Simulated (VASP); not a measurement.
## From one sheet to two: 1T-SnS2 monolayer

What are the lattice, gap and band positions of 1T-SnS2 monolayer, and what does a second sheet change?

Method: PBE with D3(BJ); plane waves and PAW (Sn, S), in the first sound run; inputs show where later runs differ, in VASP 6.6.1.

### Step 1. Starting point

The cell holds 3 atoms: 1 Sn and 2 S. Its edges and angles: a = 3.700 Å, b = 3.700 Å, c = 22.000 Å, α = 90.0°, β = 90.0°, γ = 120.0°. Vacuum lies along c.

Coordinates:

```cif
data_structure
_symmetry_space_group_name_H-M 'P 1'
_symmetry_Int_Tables_number 1
_cell_length_a 3.7000
_cell_length_b 3.7000
_cell_length_c 22.0000
_cell_angle_alpha 90.000
_cell_angle_beta 90.000
_cell_angle_gamma 120.000
_cell_volume 260.83
loop_
_atom_site_label
_atom_site_type_symbol
_atom_site_fract_x
_atom_site_fract_y
_atom_site_fract_z
_atom_site_occupancy
Sn1 Sn 0.00000 0.00000 0.50000 1
S2 S 0.33333 0.66667 0.43182 1
S3 S 0.66667 0.33333 0.56818 1
```

### Step 2. Relaxing the monolayer

The sheet's cell relaxes in its plane with the atoms, while the vacuum is kept.

Contents of INCAR:

```
SYSTEM = SnS2
PREC = Normal
ENCUT = 350
EDIFF = 1E-06
NELM = 120
ISMEAR = 0
SIGMA = 0.03
LREAL = .FALSE.
ALGO = Normal
GGA = PE
IVDW = 12
NBANDS = 14
LORBIT = 11
LWAVE = .FALSE.
LCHARG = .FALSE.
KPAR = 4
IBRION = 2
NSW = 50
ISIF = 3
EDIFFG = -0.015
POTIM = 0.4
IDIPOL = 3
LDIPOL = .TRUE.
DIPOL = 0.5 0.5 0.5
LATTICE_CONSTRAINTS = .TRUE. .TRUE. .FALSE.
```

Contents of POSCAR:

```
SnS2
1.0
    3.7000000000      0.0000000000      0.0000000000
   -1.8500000000      3.2042939940      0.0000000000
    0.0000000000      0.0000000000     22.0000000000
Sn S
1 2
Direct
    0.0000000000      0.0000000000      0.5000000000
    0.3333333333      0.6666666667      0.4318181818
    0.6666666667      0.3333333333      0.5681818182
```

Contents of KPOINTS:

```
Automatic mesh
0
Gamma
9 9 1
0 0 0
```

PAW data sets: Sn and S (PBE family, release 64).

Run with:

```sh
$ mpirun -np 4 vasp_std
```

The log of the run:

```text
[banner, memory and clock lines left out]
running    4 mpi-ranks, on    1 nodes
 distrk:  each k-point on    1 cores,    4 groups
 distr:  one band on    1 cores,    1 groups

 POSCAR found type information on POSCAR SnS
 POSCAR found :  2 types and       3 ions
 LDA part: xc-table for (Slater+PW92), standard interpolation
 POSCAR, INCAR and KPOINTS ok, starting setup
 FFT: planning ... GRIDC
 FFT: planning ... GRID_SOFT
 FFT: planning ... GRID
 WAVECAR not read
 entering main loop
       N       E                     dE             d eps       ncg     rms          rms(c)
DAV:   1     0.103220079518E+03    0.10322E+03   -0.39774E+03   336   0.580E+02
DAV:   2     0.396022045787E-01   -0.10318E+03   -0.96243E+02   552   0.135E+02
DAV:   3    -0.134311903029E+02   -0.13471E+02   -0.13206E+02   432   0.575E+01
DAV:   4    -0.137961251927E+02   -0.36493E+00   -0.36378E+00   432   0.120E+01
DAV:   5    -0.138055075629E+02   -0.93824E-02   -0.93815E-02   458   0.199E+00    0.788E+00
DAV:   6    -0.132983243486E+02    0.50718E+00   -0.64196E-01   432   0.459E+00    0.542E+00
DAV:   7    -0.132509839108E+02    0.47340E-01   -0.36852E-01   396   0.315E+00    0.991E-01
DAV:   8    -0.132391317355E+02    0.11852E-01   -0.38802E-02   438   0.122E+00    0.581E-01
DAV:   9    -0.132394093568E+02   -0.27762E-03   -0.41565E-03   420   0.421E-01    0.178E-01
DAV:  10    -0.132393494257E+02    0.59931E-04   -0.29926E-04   432   0.118E-01    0.109E-01
DAV:  11    -0.132394181281E+02   -0.68702E-04   -0.95716E-05   420   0.661E-02    0.231E-02
DAV:  12    -0.132394329120E+02   -0.14784E-04   -0.37928E-06   432   0.134E-02    0.135E-02
DAV:  13    -0.132394727042E+02   -0.39792E-04   -0.51894E-06   408   0.144E-02    0.980E-03
DAV:  14    -0.132394787300E+02   -0.60258E-05   -0.66781E-07   354   0.557E-03    0.513E-03
DAV:  15    -0.132395062409E+02   -0.27511E-04   -0.28210E-06   408   0.761E-03    0.108E-02
DAV:  16    -0.132395330847E+02   -0.26844E-04   -0.22584E-06   414   0.574E-03    0.570E-03
DAV:  17    -0.132395348235E+02   -0.17389E-05   -0.22898E-07   372   0.270E-03    0.226E-03
DAV:  18    -0.132395387786E+02   -0.39551E-05   -0.10747E-07   294   0.192E-03    0.591E-04
DAV:  19    -0.132395396371E+02   -0.85851E-06   -0.23770E-08   354   0.778E-04
   1 F= -.13919164E+02 E0= -.13919164E+02  d E =-.139192E+02
 curvature:   0.00 expect dE= 0.000E+00 dE for cont linesearch  0.000E+00
 trial: gam= 0.00000 g(F)=  0.735E-02 g(S)=  0.310E-01 ort = 0.000E+00 (trialstep = 0.100E+01)
 search vector abs. value=  0.383E-01
 bond charge predicted
       N       E                     dE             d eps       ncg     rms          rms(c)
DAV:   1    -0.132678722111E+02   -0.28333E-01   -0.14403E+00   336   0.714E+00    0.132E+00
DAV:   2    -0.132400249062E+02    0.27847E-01   -0.90917E-02   438   0.213E+00    0.706E-01
DAV:   3    -0.132339536669E+02    0.60712E-02   -0.20523E-02   420   0.751E-01    0.204E-01
DAV:   4    -0.132331676540E+02    0.78601E-03   -0.90289E-04   390   0.209E-01    0.111E-01
DAV:   5    -0.132329487775E+02    0.21888E-03   -0.49418E-04   432   0.131E-01    0.761E-02
DAV:   6    -0.132329556917E+02   -0.69142E-05   -0.40568E-05   474   0.385E-02    0.310E-02
DAV:   7    -0.132329567329E+02   -0.10412E-05   -0.99372E-06   450   0.203E-02    0.689E-03
DAV:   8    -0.132329593547E+02   -0.26217E-05   -0.52863E-07   342   0.498E-03    0.356E-03
DAV:   9    -0.132329657512E+02   -0.63965E-05   -0.58115E-07   336   0.403E-03    0.123E-03
DAV:  10    -0.132329723996E+02   -0.66484E-05   -0.51621E-07   340   0.337E-03    0.133E-03
DAV:  11    -0.132329791010E+02   -0.67013E-05   -0.33732E-07   336   0.242E-03    0.855E-04
DAV:  12    -0.132329814680E+02   -0.23670E-05   -0.90389E-08   348   0.130E-03    0.263E-04
DAV:  13    -0.132329830911E+02   -0.16231E-05   -0.41961E-08   306   0.852E-04    0.145E-04
DAV:  14    -0.132329838364E+02   -0.74527E-06   -0.23209E-08   330   0.554E-04
   2 F= -.13935597E+02 E0= -.13935597E+02  d E =-.164326E-01
[...]
3 F= -.13936056E+02 E0= -.13936056E+02  d E =-.168915E-01
[...]
4 F= -.13936049E+02 E0= -.13936049E+02  d E =-.168849E-01
[...]
5 F= -.13936181E+02 E0= -.13936181E+02  d E =-.132401E-03
 trial-energy change:   -0.000132  1 .order   -0.000134   -0.000157   -0.000111
 step:   3.3162(harm=  3.3162)  dis= 0.00540  next Energy=   -13.936318 (dE=-0.269E-03)
 bond charge predicted
       N       E                     dE             d eps       ncg     rms          rms(c)
DAV:   1    -0.132385049338E+02   -0.97842E-03   -0.31625E-02   348   0.966E-01    0.118E-01
DAV:   2    -0.132384700645E+02    0.34869E-04   -0.16662E-03   432   0.264E-01    0.557E-02
DAV:   3    -0.132384473595E+02    0.22705E-04   -0.59860E-05   438   0.521E-02    0.412E-02
DAV:   4    -0.132384321668E+02    0.15193E-04   -0.18432E-05   444   0.256E-02    0.153E-02
DAV:   5    -0.132384289965E+02    0.31703E-05   -0.66791E-06   414   0.152E-02    0.832E-03
DAV:   6    -0.132384283686E+02    0.62787E-06   -0.31626E-07   348   0.442E-03
   6 F= -.13936313E+02 E0= -.13936313E+02  d E =-.263716E-03
 curvature:  -1.64 expect dE=-0.136E-04 dE for cont linesearch -0.139E-07
 trial: gam= 0.01633 g(F)=  0.993E-06 g(S)=  0.733E-05 ort =-0.116E-05 (trialstep = 0.144E+01)
 search vector abs. value=  0.832E-05
 reached required accuracy - stopping structural energy minimisation
```

Run time: 57 s. Hardware: 4 MPI ranks of AMD EPYC 7R43, shared host; peak memory 0.69 GiB.

The logs omit lines about the potential files and the build; timing stands in the text.

From OUTCAR (step 2):

```text
ion  position               nearest neighbor table
   1  0.000  0.000  0.500-   2 2.61   3 2.61   2 2.61   3 2.61   3 2.61   2 2.61
   2  0.333  0.667  0.432-   1 2.61   1 2.61   1 2.61
   3  0.667  0.333  0.568-   1 2.61   1 2.61   1 2.61

  LATTYP: Found a hexagonal cell.
 ALAT       =     3.7000000000
 C/A-ratio  =     5.9459459459

 Subroutine GETGRP returns: Found 12 space group operations
 (whereof 12 operations were pure point group operations)

The static configuration has the point symmetry D_3d.

 Found     12 irreducible k-points:

   k-points           NKPTS =     12   k-points in BZ     NKDIM =     12   number of bands    NBANDS=     14

   dimension x,y,z NGX =    18 NGY =   18 NGZ =  108
   dimension x,y,z NGXF=    36 NGYF=   36 NGZF=  216

   ENCUT  =  350.0 eV  25.72 Ry    5.07 a.u.   5.64  5.64 33.56*2*pi/ulx,y,z

   NELECT =      16.0000    total number of electrons

 k-points in reciprocal lattice and weights: Automatic mesh
   0.00000000  0.00000000  0.00000000       0.012
   0.11111111 -0.00000000  0.00000000       0.074
   0.22222222 -0.00000000  0.00000000       0.074
   0.33333333 -0.00000000  0.00000000       0.074
   0.44444444 -0.00000000  0.00000000       0.074
   0.11111111  0.11111111  0.00000000       0.074
   0.22222222  0.11111111  0.00000000       0.148
   0.33333333  0.11111111  0.00000000       0.148
   0.44444444  0.11111111  0.00000000       0.074
   0.22222222  0.22222222  0.00000000       0.074
   0.33333333  0.22222222  0.00000000       0.148
   0.33333333  0.33333333  0.00000000       0.025

 Edisp (eV)   -0.69866

 dipolmoment           0.000000      0.000000      0.000000 electrons x Angstroem

 average (electrostatic) potential at core
       1 -52.7042       2 -94.3016       3 -94.3016

 E-fermi :  -3.8477

 k-point     1 :       0.0000    0.0000    0.0000
  band No.  band energies     occupation
    ...
      4      -4.9148      2.00000
      5      -4.4985      2.00000
      6      -4.4985      2.00000
      7      -4.1261      2.00000
      8      -4.1261      2.00000
      9      -1.5718      0.00000
     10      -0.1571      0.00000
     11       1.4521      0.00000
     12       1.4521      0.00000
     13       2.3433      0.00000
    ...

 k-point     2 :       0.1111   -0.0000    0.0000
  band No.  band energies     occupation
    ...
      4      -5.4188      2.00000
      5      -4.8584      2.00000
      6      -4.8490      2.00000
      7      -4.6329      2.00000
      8      -4.0396      2.00000
      9      -1.1457      0.00000
     10       0.4427      0.00000
     11       1.3011      0.00000
     12       1.7435      0.00000
     13       2.4959      0.00000
    ...

 k-point     3 :       0.2222   -0.0000    0.0000
  band No.  band energies     occupation
    ...
      4      -6.7763      2.00000
      5      -5.5596      2.00000
      6      -5.4396      2.00000
      7      -4.7044      2.00000
      8      -4.0789      2.00000
      9      -1.2655      0.00000
     10       0.8498      0.00000
     11       2.0644      0.00000
     12       2.3007      0.00000
     13       2.8196      0.00000
    ...

 Edisp (eV)   -0.69788

  Total      -0.01687    -0.01687    -0.02105    -0.00000     0.00000     0.00000
  in kB      -0.10589    -0.10589    -0.13210    -0.00000     0.00000     0.00000
  external pressure =       -0.11 kB  Pullay stress =        0.00 kB

  energy-cutoff  :      350.00
  volume of cell :      255.29
      direct lattice vectors                 reciprocal lattice vectors
     3.660517248 -0.000000000  0.000000000     0.273185436  0.157723685  0.000000000
    -1.830258624  3.170100928  0.000000000     0.000000000  0.315447370  0.000000000
     0.000000000  0.000000000 22.000000000     0.000000000  0.000000000  0.045454545

 POSITION                                       TOTAL-FORCE (eV/Angst)
 -----------------------------------------------------------------------------------
      0.00000      0.00000     11.00000         0.000000      0.000000      0.000000
     -0.00000      2.11340      9.51546         0.000000      0.000000      0.003587
      1.83026      1.05670     12.48454        -0.000000      0.000000     -0.003587
 -----------------------------------------------------------------------------------
    total drift:                                0.000000     -0.000000      0.000000

  FREE ENERGIE OF THE ION-ELECTRON SYSTEM (eV)
  ---------------------------------------------------
  free  energy   TOTEN  =       -13.9363126161 eV

  energy  without entropy=      -13.9363126161  energy(sigma->0) =      -13.93631262

 reached required accuracy - stopping structural energy minimisation

 vacuum level on the upper side and lower side of the slab         2.604         2.604

 total charge
# of ion       s       p       d       tot
------------------------------------------
    1        1.229   1.549   0.391   3.168
    2        1.365   2.334   0.000   3.698
    3        1.365   2.334   0.000   3.698
--------------------------------------------------
tot          3.958   6.216   0.391  10.565

[... 3 further parts left out ...]
```

CONTCAR:

```
SnS2
   1.00000000000000
     3.6605172480981798   -0.0000000000000000    0.0000000000000000
    -1.8302586240490899    3.1701009278417831    0.0000000000000000
     0.0000000000000000    0.0000000000000000   22.0000000000000000
  Sn              S
     1     2
Direct
     0.0000000000000000    0.0000000000000000    0.5000000000000000
     0.3333333332999970    0.6666666667000030    0.4325208170439987
     0.6666666667000030    0.3333333332999970    0.5674791829560012
```

The gap is read on the k-mesh alone, so it is an upper bound where the band edges lie off the mesh. The data set Sn keeps the semicore shell frozen, which is cheaper and a little less accurate. The run keeps the 12 symmetry operations of its start, so it cannot find a distortion of lower symmetry.

Relaxation path:

```tsv
step	energy less that of the first step (eV)	largest force (eV/Å)	pressure (GPa)	volume (Å³)
1	0.0000	0.3086	-0.64	260.83
2	-0.0164	0.0064	0.10	253.52
3	-0.0169	0.0401	-0.01	254.52
4	-0.0169	0.0459	-0.02	254.65
5	-0.0170	0.0339	-0.02	254.84
6	-0.0171	0.0036	-0.01	255.29
```

```tsv
cell as run	before	after	change
a (Å)	3.700	3.661	-1.1 %
b (Å)	3.700	3.661	-1.1 %
```

The atoms that moved most (Å, along periodic axes as changes of fractional coordinates times the final cell, across vacuum about the mean position):

```tsv
atom	dx	dy	dz	length
S2	0.000	0.000	0.015	0.015
S3	0.000	0.000	-0.015	0.015
```

The relaxed structure:

```cif
data_structure
_symmetry_space_group_name_H-M 'P 1'
_symmetry_Int_Tables_number 1
_cell_length_a 3.6605
_cell_length_b 3.6605
_cell_length_c 22.0000
_cell_angle_alpha 90.000
_cell_angle_beta 90.000
_cell_angle_gamma 120.000
_cell_volume 255.29
loop_
_atom_site_label
_atom_site_type_symbol
_atom_site_fract_x
_atom_site_fract_y
_atom_site_fract_z
_atom_site_occupancy
Sn1 Sn 0.00000 0.00000 0.50000 1
S2 S 0.33333 0.66667 0.43252 1
S3 S 0.66667 0.33333 0.56748 1
```

This step gave:

- electronic cycles: 54
- electrons: 16
- free energy (TOTEN): -13.94 eV
- Fermi energy: -3.848 eV
- metallic: no
- dipole moment: 0, 0, 0 e·Å
- gap on the k-mesh: 1.641 eV
- least direct gap on the k-mesh: 1.891 eV

The run ended after 6 ionic steps, 0.017 eV below its first step, once forces and stress met EDIFFG = -0.015.

### Step 3. A second relaxation

The plane waves were chosen for the start cell, so the relaxation is repeated from its end.

INCAR: that of step 2 with these lines changed.

```diff
@@ -17,3 +17,3 @@
 IBRION = 2
-NSW = 50
+NSW = 30
 ISIF = 3
```

Contents of POSCAR:

```
SnS2
1.0
    3.6605172481      0.0000000000      0.0000000000
   -1.8302586240      3.1701009278      0.0000000000
    0.0000000000      0.0000000000     22.0000000000
Sn S
1 2
Direct
    0.0000000000      0.0000000000      0.5000000000
    0.3333333333      0.6666666667      0.4325208170
    0.6666666667      0.3333333333      0.5674791830
```

KPOINTS is that of step 2.

Run with:

```sh
$ mpirun -np 4 vasp_std
```

The log of the run:

```text
[... set-up lines as in an earlier step ...]
 entering main loop
       N       E                     dE             d eps       ncg     rms          rms(c)
DAV:   1     0.105204572563E+03    0.10520E+03   -0.39485E+03   336   0.583E+02
DAV:   2    -0.130680988830E+01   -0.10651E+03   -0.10045E+03   598   0.132E+02
DAV:   3    -0.135070802660E+02   -0.12200E+02   -0.12025E+02   444   0.559E+01
DAV:   4    -0.138071710510E+02   -0.30009E+00   -0.29962E+00   426   0.109E+01
DAV:   5    -0.138150559849E+02   -0.78849E-02   -0.78825E-02   460   0.179E+00    0.826E+00
DAV:   6    -0.133055978975E+02    0.50946E+00   -0.64299E-01   414   0.455E+00    0.566E+00
DAV:   7    -0.132517301862E+02    0.53868E-01   -0.40086E-01   408   0.330E+00    0.998E-01
DAV:   8    -0.132378766041E+02    0.13854E-01   -0.46580E-02   426   0.132E+00    0.625E-01
DAV:   9    -0.132381527004E+02   -0.27610E-03   -0.44339E-03   420   0.433E-01    0.178E-01
DAV:  10    -0.132380823885E+02    0.70312E-04   -0.34055E-04   420   0.126E-01    0.126E-01
DAV:  11    -0.132381523009E+02   -0.69912E-04   -0.10172E-04   432   0.674E-02    0.286E-02
DAV:  12    -0.132381697647E+02   -0.17464E-04   -0.44192E-06   432   0.141E-02    0.118E-02
DAV:  13    -0.132382183691E+02   -0.48604E-04   -0.62193E-06   396   0.156E-02    0.109E-02
DAV:  14    -0.132382271449E+02   -0.87758E-05   -0.89730E-07   362   0.635E-03    0.636E-03
DAV:  15    -0.132382583117E+02   -0.31167E-04   -0.37070E-06   402   0.872E-03    0.126E-02
DAV:  16    -0.132382893814E+02   -0.31070E-04   -0.30383E-06   414   0.672E-03    0.646E-03
DAV:  17    -0.132382912714E+02   -0.18900E-05   -0.30859E-07   372   0.312E-03    0.215E-03
DAV:  18    -0.132382962473E+02   -0.49760E-05   -0.11909E-07   306   0.208E-03    0.649E-04
DAV:  19    -0.132382974188E+02   -0.11715E-05   -0.26973E-08   354   0.811E-04    0.422E-04
DAV:  20    -0.132382984136E+02   -0.99479E-06   -0.23974E-08   270   0.646E-04
   1 F= -.13936183E+02 E0= -.13936183E+02  d E =-.139362E+02
 curvature:   0.00 expect dE= 0.000E+00 dE for cont linesearch  0.000E+00
 trial: gam= 0.00000 g(F)=  0.115E-05 g(S)=  0.916E-05 ort = 0.000E+00 (trialstep = 0.100E+01)
 search vector abs. value=  0.103E-04
 reached required accuracy - stopping structural energy minimisation
```

Elapsed: 21 s, on 4 MPI ranks; peak memory 0.67 GiB; 70 s of CPU time.

Parts of OUTCAR (step 3):

```text
  LATTYP: Found a hexagonal cell.
 ALAT       =     3.6605172481
 C/A-ratio  =     6.0100795895

The static configuration has the point symmetry D_3d.

 Found     12 irreducible k-points:

   ENCUT  =  350.0 eV  25.72 Ry    5.07 a.u.   5.58  5.58 33.56*2*pi/ulx,y,z

   NELECT =      16.0000    total number of electrons

 E-fermi :  -3.8525

 k-point     1 :       0.0000    0.0000    0.0000
  band No.  band energies     occupation
    ...
      4      -4.9164      2.00000
      5      -4.5003      2.00000
      6      -4.5003      2.00000
      7      -4.1279      2.00000
      8      -4.1279      2.00000
      9      -1.5734      0.00000
     10      -0.1588      0.00000
     11       1.4505      0.00000
     12       1.4505      0.00000
     13       2.3233      0.00000
    ...

 k-point     2 :       0.1111    0.0000    0.0000
  band No.  band energies     occupation
    ...
      4      -5.4205      2.00000
      5      -4.8602      2.00000
      6      -4.8507      2.00000
      7      -4.6347      2.00000
      8      -4.0414      2.00000
      9      -1.1474      0.00000
     10       0.4410      0.00000
     11       1.2989      0.00000
     12       1.7419      0.00000
     13       2.4772      0.00000
    ...

 Edisp (eV)   -0.69788

  Total      -0.01887    -0.01887    -0.01897    -0.00000     0.00000     0.00000
  in kB      -0.11840    -0.11840    -0.11903    -0.00000     0.00000     0.00000
  external pressure =       -0.12 kB  Pullay stress =        0.00 kB

  energy-cutoff  :      350.00
  volume of cell :      255.29
      direct lattice vectors                 reciprocal lattice vectors
     3.660517248  0.000000000  0.000000000     0.273185436  0.157723685  0.000000000
    -1.830258624  3.170100928  0.000000000     0.000000000  0.315447370  0.000000000
     0.000000000  0.000000000 22.000000000     0.000000000  0.000000000  0.045454545

 POSITION                                       TOTAL-FORCE (eV/Angst)
 -----------------------------------------------------------------------------------
      0.00000      0.00000     11.00000        -0.000000      0.000000      0.000000
     -0.00000      2.11340      9.51546         0.000000     -0.000000      0.003853
      1.83026      1.05670     12.48454        -0.000000      0.000000     -0.003853
 -----------------------------------------------------------------------------------
    total drift:                                0.000000     -0.000000      0.000000

  FREE ENERGIE OF THE ION-ELECTRON SYSTEM (eV)
  ---------------------------------------------------
  free  energy   TOTEN  =       -13.9361826611 eV

  energy  without entropy=      -13.9361826611  energy(sigma->0) =      -13.93618266

 vacuum level on the upper side and lower side of the slab         2.638         2.638

 total charge
# of ion       s       p       d       tot
------------------------------------------
    1        1.229   1.549   0.391   3.168
    2        1.365   2.334   0.000   3.699
    3        1.365   2.334   0.000   3.699
--------------------------------------------------
tot          3.958   6.217   0.391  10.565

[... 5 parts as in an earlier step ...]

[... 7 further parts left out ...]
```

CONTCAR:

```
SnS2
   1.00000000000000
     3.6605172481000001    0.0000000000000000    0.0000000000000000
    -1.8302586240000001    3.1701009278000001    0.0000000000000000
     0.0000000000000000    0.0000000000000000   22.0000000000000000
  Sn              S
     1     2
Direct
     0.0000000000000000    0.0000000000000000    0.5000000000000000
     0.3333333332999970    0.6666666667000030    0.4325208169999968
     0.6666666667000030    0.3333333332999970    0.5674791830000032
```

Little changed from the start: no atom moved by 0.005 Å and no cell edge by 0.1 %.

This step gave:

```
electronic cycles : 20
Fermi energy      : -3.853 eV
```

The start already met the threshold, so nothing moved.

(Part 1 of 5 ends here.)

[Lines on the potential files, build, host, timing and source positions are cut from VASP's logs without a mark.]

[Logs are printed without paths, hosts, clocks, repeated set-up lines and the standing remarks that a program may print on its own settings, such as how far it seeks lower states.]

[Hosts, paths, dates, database ids (printed as entryN), source tags and the programs' standing remarks are cut or masked in the printed files.]

[Runs that stopped without an error message from VASP are left out.]

[In band tables of VASP the shares of atoms and orbitals are scaled to a sum of 1 inside the atoms' spheres.]
